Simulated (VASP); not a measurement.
# Cd2TeO (Pna2_1) in VASP: relaxation of cell and atoms with PBE

Aim: the relaxation of cell and atoms of Cd2TeO with PBE.

Everything below comes from runs of VASP 6.6.1. Logs are shortened: lines on timing, memory, paths and dates and some standing lists are left out, and cuts for length are marked.

## Step 1: The structure

It takes space group Pna2_1 (No. 33, orthorhombic). Conventional cell: a = 7.146 Å, b = 8.251 Å, c = 6.720 Å, α = 90.00°, β = 90.00°, γ = 90.00°. Cd (site symmetry 1) has 2 O at 2.25 to 2.26 Å as nearest neighbours. Around Cd (site symmetry 1) lie 2 O at 2.22 to 2.23 Å. Te (site symmetry 1) is surrounded by 4 Cd at 2.87 to 2.91 Å. O (site symmetry 1) is surrounded by 4 Cd at 2.22 to 2.26 Å.

The cell was built by a generator and needn't be a form met in nature.

## Step 2: Relaxation of cell and atoms, PBE

INCAR

```
SYSTEM = Cd2TeO
PREC     = Accurate       ! precision mode
ENCUT    = 520            ! plane-wave cutoff, eV
EDIFF    = 1E-6           ! SCF threshold, eV
ISMEAR   = 0              ! smearing method
SIGMA    = 0.1            ! smearing width, eV
LREAL    = .FALSE.        ! projectors in reciprocal space
LASPH    = .TRUE.         ! aspherical terms in the spheres
NELM     = 120            ! most SCF steps
ALGO     = Normal         ! electronic algorithm
ISIF     = 3              ! what is computed and relaxed
LWAVE    = .FALSE.        ! write WAVECAR
LCHARG   = .FALSE.        ! write CHGCAR
GGA      = PE             ! functional
IBRION   = 2              ! ionic algorithm
NSW      = 90             ! ionic steps
EDIFFG   = -0.01          ! ionic threshold
KPAR     = 4
```

KPOINTS

```
Automatic mesh
0
G
  4 4 6
  0 0 0
```

POSCAR

```
Cd2TeO
1.0
    7.1460000000      0.0000000000      0.0000000000
    0.0000000000      8.2510000000      0.0000000000
    0.0000000000      0.0000000000      6.7200000000
Cd Te O
8 4 4
Direct
    0.1314021800      0.6620409600      0.4296131000
    0.5411419000      0.4194037100      0.3244047600
    0.6314021800      0.8379590400      0.4296131000
    0.0411419000      0.0805962900      0.3244047600
    0.8685978200      0.3379590400      0.9296131000
    0.4588581000      0.5805962900      0.8244047600
    0.3685978200      0.1620409600      0.9296131000
    0.9588581000      0.9194037100      0.8244047600
    0.9019031600      0.3767422100      0.5031250000
    0.4019031600      0.1232577900      0.5031250000
    0.5980968400      0.8767422100      0.0031250000
    0.0980968400      0.6232577900      0.0031250000
    0.4373075800      0.6301660400      0.5001488100
    0.9373075800      0.8698339600      0.5001488100
    0.5626924200      0.3698339600      0.0001488100
    0.0626924200      0.1301660400      0.0001488100
```

Potentials or basis: VASP PAW PBE potentials, release 64 (Cd, Te, O).

The run is started by

```console
> cat potpaw_PBE.64/Cd/POTCAR potpaw_PBE.64/Te/POTCAR potpaw_PBE.64/O/POTCAR > POTCAR
> mpirun -np 4 vasp_std > vasp.out
```

OUTCAR:

```text
SYSTEM = Cd2TeO
   PREC = Accurate
   ENCUT = 520
   EDIFF = 1E-6
   ISMEAR = 0
   LREAL = .FALSE.
   LASPH = .TRUE.
   NELM = 120
   ISIF = 3
   GGA = PE
   IBRION = 2
   NSW = 90
   EDIFFG = -0.01

 ion  position               nearest neighbor table
   1  0.131  0.662  0.430-  13 2.25  14 2.26  12 2.89   9 2.91   4 3.58   6 3.60   8 3.61   2 3.62

   2  0.541  0.419  0.324-  15 2.22  13 2.23   9 2.87  10 2.90   3 3.58   5 3.60   7 3.61   1 3.62
                             6 3.66   6 3.66
   3  0.631  0.838  0.430-  14 2.25  13 2.26  11 2.89  10 2.91   2 3.58   8 3.60   6 3.61   4 3.62
[... 9 lines left out ...]
   8  0.959  0.919  0.824-  14 2.22  16 2.23  11 2.87  12 2.90   5 3.58   3 3.60   1 3.61   7 3.62
                             4 3.66   4 3.66
   9  0.902  0.377  0.503-   2 2.87   5 2.89   4 2.90   1 2.91
  10  0.402  0.123  0.503-   4 2.87   7 2.89   2 2.90   3 2.91
  11  0.598  0.877  0.003-   8 2.87   3 2.89   6 2.90   7 2.91
  12  0.098  0.623  0.003-   6 2.87   1 2.89   8 2.90   5 2.91
  13  0.437  0.630  0.500-   6 2.22   2 2.23   1 2.25   3 2.26
  14  0.937  0.870  0.500-   8 2.22   4 2.23   3 2.25   1 2.26
  15  0.563  0.370  0.000-   2 2.22   6 2.23   5 2.25   7 2.26
  16  0.063  0.130  0.000-   4 2.22   8 2.23   7 2.25   5 2.26

  LATTYP: Found a simple orthorhombic cell.
 ALAT       =     6.7200000000
 B/A-ratio  =     1.0633928571
 C/A-ratio  =     1.2278273810

  Lattice vectors:

 A1 = (   0.0000000000,   0.0000000000,   6.7200000000)
 A2 = (   7.1460000000,   0.0000000000,   0.0000000000)
 A3 = (   0.0000000000,   8.2510000000,   0.0000000000)

Analysis of symmetry for initial positions (statically):
=====================================================================
 Subroutine PRICEL returns:
 Original cell was already a primitive cell.

 Routine SETGRP: Setting up the symmetry group for a
 simple orthorhombic supercell.

 Subroutine GETGRP returns: Found  4 space group operations
 (whereof  1 operations were pure point group operations)
 out of a pool of  8 trial point group operations.

The static configuration has the point symmetry C_1 .
 The point group associated with its full space group is C_2v.

Analysis of symmetry for dynamics (positions and initial velocities):
=====================================================================
 Subroutine PRICEL returns:
 Original cell was already a primitive cell.

 Routine SETGRP: Setting up the symmetry group for a
 simple orthorhombic supercell.

 Subroutine GETGRP returns: Found  4 space group operations
 (whereof  1 operations were pure point group operations)
 out of a pool of  8 trial point group operations.

The dynamic configuration has the point symmetry C_1 .
 The point group associated with its full space group is C_2v.

 Subroutine INISYM returns: Found  4 space group operations
 (whereof  1 operations are pure point group operations),
 and found     1 'primitive' translations

----------------------------------------------------------------------------------------

                                     Primitive cell

  volume of cell :     396.2223

  direct lattice vectors                    reciprocal lattice vectors
     7.146000000  0.000000000  0.000000000     0.139938427  0.000000000  0.000000000
     0.000000000  8.251000000  0.000000000     0.000000000  0.121197431  0.000000000
     0.000000000  0.000000000  6.720000000     0.000000000  0.000000000  0.148809524

  length of vectors
     7.146000000  8.251000000  6.720000000     0.139938427  0.121197431  0.148809524

  position of ions in fractional coordinates (direct lattice)
     0.131402180  0.662040960  0.429613100
     0.541141900  0.419403710  0.324404760
     0.631402180  0.837959040  0.429613100
     0.041141900  0.080596290  0.324404760
     0.868597820  0.337959040  0.929613100
     0.458858100  0.580596290  0.824404760
[... 8 lines left out ...]
     0.562692420  0.369833960  0.000148810
     0.062692420  0.130166040  0.000148810

  ion indices of the primitive-cell ions
   primitive index   ion index
                 1           1
                 2           2
                 3           3
                 4           4
                 5           5
                 6           6
[... 8 lines left out ...]
                15          15
                16          16

----------------------------------------------------------------------------------------

 KPOINTS: Automatic mesh

Automatic generation of k-mesh.
 Grid dimensions read from file:
 generate k-points for:    4    4    6

 Generating k-lattice:

  Cartesian coordinates                     Fractional coordinates (reciprocal lattice)
     0.034984607  0.000000000  0.000000000     0.250000000  0.000000000  0.000000000
     0.000000000  0.030299358  0.000000000     0.000000000  0.250000000  0.000000000
     0.000000000  0.000000000  0.024801587     0.000000000  0.000000000  0.166666667

  Length of vectors
     0.034984607  0.030299358  0.024801587

  Shift w.r.t. Gamma in fractional coordinates (k-lattice)
     0.000000000  0.000000000  0.000000000

 Subroutine IBZKPT returns following result:
 ===========================================

 Found     36 irreducible k-points:

 Following reciprocal coordinates:
            Coordinates               Weight
  0.000000  0.000000  0.000000      1.000000
  0.250000  0.000000  0.000000      2.000000
  0.500000  0.000000  0.000000      1.000000
  0.000000  0.250000  0.000000      2.000000
  0.250000  0.250000  0.000000      4.000000
  0.500000  0.250000  0.000000      2.000000
[... 16 lines left out ...]
  0.250000  0.250000  0.333333      8.000000
  0.500000  0.250000  0.333333      4.000000
 [... further k-points ...]
   k-points           NKPTS =     36   k-points in BZ     NKDIM =     36   number of bands    NBANDS=     86
   number of dos      NEDOS =    301   number of ions     NIONS =     16
   total plane-waves  NPLWV = 172800
   dimension x,y,z NGX =    54 NGY =   64 NGZ =   50
   dimension x,y,z NGXF=   108 NGYF=  128 NGZF=  100
   ions per type =               8   4   4
   NGX,Y,Z   is equivalent  to a cutoff of  12.56, 12.90, 12.37 a.u.
   NGXF,Y,Z  is equivalent  to a cutoff of  25.13, 25.79, 24.74 a.u.
 SYSTEM =  Cd2TeO
   PREC   = accura    normal or accurate (medium, high low for compatibility)
   ISTART =      0    job   : 0-new  1-cont  2-samecut
   ICHARG =      2    charge: 1-file 2-atom 10-const
   ISPIN  =      1    spin polarized calculation?
   LNONCOLLINEAR =      F non collinear calculations
   LSORBIT =      F    spin-orbit coupling
   LASPH  =      T    aspherical Exc in radial PAW
   ENCUT  =  520.0 eV  38.22 Ry    6.18 a.u.  13.29 15.34 12.49*2*pi/ulx,y,z
   NELM   =    120;   NELMIN=  2; NELMDL= -5     # of ELM steps
   EDIFF  = 0.1E-05   stopping-criterion for ELM
   LREAL  =      F    real-space projection
   EDIFFG = -.1E-01   stopping-criterion for IOM
   NSW    =     90    number of steps for IOM
   IBRION =      2    ionic relax: 0-MD 1-quasi-New 2-CG
   NFREE  =      1    steps in history (QN), initial steepest desc. (CG)
   ISIF   =      3    stress and relaxation
   ISYM   =      2    0-nonsym 1-usesym 2-fastsym
   POTIM  = 0.5000    time-step for ionic-motion
   TEBEG  =    0.0;   TEEND  =   0.0 temperature during run
   PSTRESS=    0.0 pullay stress
   NELECT =     144.0000    total number of electrons
   NUPDOWN=      -1.0000    fix difference up-down
   EMIN   =  10.00;   EMAX   =-10.00  energy-range for DOS
   EFERMI =   0.00;   METHOD = LEGACY
   ISMEAR =     0;   SIGMA  =   0.10  broadening in eV -4-tet -1-fermi 0-gaus
   EFERMI_NEDOS =   21; number of points for ismear=-14 and -15
   IALGO  =     38    algorithm
   IMIX   =      4    mixing-type and parameters
     AMIX     =   0.40;   BMIX     =  1.00
     AMIX_MAG =   1.60;   BMIX_MAG =  1.00
  volume/ion in A,a.u.               =      24.76       167.11
  Fermi-wavevector in a.u.,A,eV,Ry     =   1.168287  2.207741 18.570502  1.364893
  Thomas-Fermi vector in A             =   2.304775
   LORBIT       =      0    0 simple, 1 ext, 2 COOP (PROOUT), +10 PAW based schemes
   GGA     = PE    functional components
   LHFCALC =     F    Hartree Fock is set to
   AEXX    =    0.0000 exact exchange contribution
   IVDW    =     0    specifies the selected vdW correction
   LEPSILON=     F    determine dielectric tensor
   LRPA    =     F    only Hartree local field effects (RPA)
 conjugate gradient relaxation of ions
 non-spin polarized calculation
 Gauss-broadening in eV      SIGMA  =   0.10
  energy-cutoff  :      520.00
  volume of cell :      396.22
 maximum number of plane-waves:     10734
 NGX is ok and might be reduce to    54
   NGX = 27   NGY = 31   NGZ = 25

--------------------------------------- Ionic step        1  -------------------------------------------

 number of electron     143.9999968 magnetization

 Free energy of the ion-electron system (eV)
  ---------------------------------------------------
  ext. energy  EPLUGINS =         0.00000000
  ---------------------------------------------------
  free energy    TOTEN  =       -49.14917924 eV

  energy without entropy =      -49.14717865  energy(sigma->0) =      -49.14817894

------------------------ aborting loop because EDIFF is reached ----------------------------------------

  FORCE on cell =-STRESS in cart. coord.  units (eV):
  Direction    XX          YY          ZZ          XY          YZ          ZX
  --------------------------------------------------------------------------------------
  -------------------------------------------------------------------------------------
  Total        0.0064549     -0.4249403      0.6088254      0.0000000      0.0000000      0.0000000
  in kB        0.0261012     -1.7183024      2.4618663      0.0000000      0.0000000      0.0000000
  external PRESSURE =       0.2565550 kB  Pullay stress =       0.0000000 kB
[... 131 lines left out ...]
  FREE ENERGIE OF THE ION-ELECTRON SYSTEM (eV)
  ---------------------------------------------------
  free  energy   TOTEN  =       -49.1610152267 eV

  energy  without entropy=      -49.1591344410  energy(sigma->0) =      -49.16007483

[... ionic steps 4 to 17 ...]

--------------------------------------- Ionic step       18  -------------------------------------------

 number of electron     143.9999990 magnetization

------------------------ aborting loop because EDIFF is reached ----------------------------------------
[... 95 lines left out ...]
--------------------------------------- Ionic step       20  -------------------------------------------

 number of electron     143.9999989 magnetization

 Free energy of the ion-electron system (eV)
  ---------------------------------------------------
  ext. energy  EPLUGINS =         0.00000000
  ---------------------------------------------------
  free energy    TOTEN  =       -49.17579414 eV

  energy without entropy =      -49.17381808  energy(sigma->0) =      -49.17480611

 E-fermi :   1.8975     XC(G=0):  -9.3072

 val. band max:        1.8922571356   @ k =   0.0000   0.0000   0.0000
 cond. band min:       2.6188547596   @ k =   0.0000   0.0000   0.1667
 fundamental gap:      0.7265976240
 Fermi energy:         1.8974878578

 k-point     1 :       0.0000    0.0000    0.0000
  band No.  band energies     occupation
      1     -15.2785      2.00000
      2     -15.1939      2.00000
      3     -15.1836      2.00000
      4     -15.1012      2.00000
      5      -8.7166      2.00000
      6      -8.4155      2.00000
[... 2077 lines left out ...]
     83       6.7351      0.00000
     84       6.7969      0.00000

 [... further k-points ...]

 [bands above 84 left out]

------------------------ aborting loop because EDIFF is reached ----------------------------------------

  FORCE on cell =-STRESS in cart. coord.  units (eV):
  Direction    XX          YY          ZZ          XY          YZ          ZX
  --------------------------------------------------------------------------------------
  -------------------------------------------------------------------------------------
  Total       -0.0087511     -0.1595040     -0.1093739      0.0000000      0.0000000      0.0000000
  in kB       -0.0354120     -0.6454495     -0.4425930      0.0000000      0.0000000      0.0000000
  external PRESSURE =      -0.3744848 kB  Pullay stress =       0.0000000 kB
[... 31 lines left out ...]
  FREE ENERGIE OF THE ION-ELECTRON SYSTEM (eV)
  ---------------------------------------------------
  free  energy   TOTEN  =       -49.1757941376 eV

  energy  without entropy=      -49.1738180770  energy(sigma->0) =      -49.17480611

 reached required accuracy - stopping structural energy minimisation
```

It took 40 min on 4 MPI ranks of Intel Xeon 6975P-C (Granite Rapids), shared host; peak memory 1.1 GiB.

What came out:

* Free energy: -49.1758 eV
* Relaxed volume: 24.75 Å³/atom
* Relaxed cell: a = 7.186 Å, b = 8.170 Å, c = 6.743 Å, α = 90.00°, β = 90.00°, γ = 90.00°
* Space group after relaxing (to 0.05 Å): Pna2_1 (No. 33)
* Energy gained by relaxing: 1.7 meV/atom
* Ionic steps: 20
* Pressure after relaxing: 0.0 GPa
* Largest force after relaxing: 0.005 eV/Å
* Band gap on the k mesh: none (metal or under the smearing width)

Forces on the atoms (eV/Å):
```
Cd  -0.003 -0.002 -0.001
Cd  -0.005  0.002 -0.001
Cd  -0.003  0.002 -0.001
Cd  -0.005 -0.002 -0.001
Cd   0.003  0.002 -0.001
Cd   0.005 -0.002 -0.001
Cd   0.003 -0.002 -0.001
Cd   0.005  0.002 -0.001
Te   0.003  0.003 -0.002
Te   0.003 -0.003 -0.002
Te  -0.003  0.003 -0.002
Te  -0.003 -0.003 -0.002
O    0.003  0.000  0.004
O    0.003  0.000  0.004
O   -0.003  0.000  0.004
O   -0.003  0.000  0.004
```

The path:
```
step  energy change (eV)  largest force (eV/Å)  pressure (GPa)  volume (Å³)
   1              0.0000                0.1174            0.03       396.22
   2             -0.0072                0.0855           -0.03       396.45
   3             -0.0118                0.0699           -0.12       396.96
   4             -0.0122                0.0634           -0.10       396.85
   5             -0.0166                0.0402            0.05       395.78
   6             -0.0169                0.0422            0.09       395.43
   7             -0.0184                0.0392           -0.03       396.31
   8             -0.0186                0.0402           -0.13       397.01
   9             -0.0196                0.0360           -0.11       396.83
  10             -0.0214                0.0384           -0.04       396.29
  11             -0.0216                0.0477           -0.01       396.04
  12             -0.0229                0.0390            0.02       395.81
  13             -0.0241                0.0349            0.08       395.26
  14             -0.0250                0.0271           -0.06       396.23
  15             -0.0250                0.0272           -0.08       396.29
  16             -0.0258                0.0203           -0.02       395.84
  17             -0.0259                0.0234            0.01       395.61
  18             -0.0264                0.0177            0.02       395.54
  19             -0.0264                0.0219            0.03       395.50
  20             -0.0266                0.0055           -0.04       395.93
```

Final structure:
```
Cd Te O
1.0
     7.18621    0.00000    0.00000
     0.00000    8.17041    0.00000
     0.00000    0.00000    6.74335
Cd Te O
8 4 4
Direct
  0.13071 0.66371 0.42662
  0.53596 0.41284 0.32692
  0.63071 0.83629 0.42662
  0.03596 0.08716 0.32692
  0.86929 0.33629 0.92662
  0.46404 0.58716 0.82692
  0.36929 0.16371 0.92662
  0.96404 0.91284 0.82692
  0.89514 0.38328 0.50325
  0.39514 0.11672 0.50325
  0.60486 0.88328 0.00325
  0.10486 0.61672 0.00325
  0.43345 0.62914 0.50051
  0.93345 0.87086 0.50051
  0.56655 0.37086 0.00051
  0.06655 0.12914 0.00051
```
